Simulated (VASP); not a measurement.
OSZICAR of a VASP run on Al32As31O:

File OSZICAR:
```
       N       E                     dE             d eps       ncg     rms          rms(c)
DAV:   1    -0.355158595295E+03   -0.35516E+03   -0.21953E+01   370   0.994E+00    0.427E+01
DAV:   2    -0.355351936102E+03   -0.19334E+00   -0.93244E-01   371   0.209E+00    0.337E+01
DAV:   3    -0.355317436159E+03    0.34500E-01   -0.27007E-02   395   0.442E-01    0.211E+01
DAV:   4    -0.355306424229E+03    0.11012E-01   -0.28309E-02   347   0.293E-01    0.126E+01
DAV:   5    -0.355302440566E+03    0.39837E-02   -0.20095E-03   356   0.979E-02    0.752E+00
DAV:   6    -0.355300934885E+03    0.15057E-02   -0.18220E-03   347   0.879E-02    0.442E+00
DAV:   7    -0.355300536383E+03    0.39850E-03   -0.43850E-04   347   0.379E-02    0.256E+00
DAV:   8    -0.355300371110E+03    0.16527E-03   -0.89477E-05   291   0.239E-02    0.147E+00
DAV:   9    -0.355300341416E+03    0.29695E-04   -0.93402E-05   307   0.175E-02    0.831E-01
DAV:  10    -0.355300335302E+03    0.61139E-05   -0.76598E-06   227   0.790E-03
   1 F= -.35530034E+03 E0= -.35530034E+03  d E =-.644961E-18
```

**Question.** Which electronic solver shows in the log?

**Answer.** It is blocked Davidson (ALGO = Normal, or the opening steps of other solvers). The INCAR had ALGO = Normal.

**Question.** Can the final energy be trusted as converged?

**Answer.** Self-consistency was reached. It stopped with EDIFF = 1E-5, NELM = 50 (HSE06 screened hybrid, plane waves, VASP's PBE PAW potentials (set 64)). This is a single-point run: the atoms were held fixed, so the log says nothing of whether the geometry is relaxed at this level.  The cell is charged, with a uniform compensating background. The supercell is sampled at Γ alone, which is coarse: total energies, pressure and levels can be off, energies of defects by several tenths of an eV.

The cell is a supercell with a defect, built from AlAs (zinc blende): O_As, charge +1. The cell's shape comes from a PBE relaxation. The run is not spin-polarised, so no state with unpaired spins was tried.
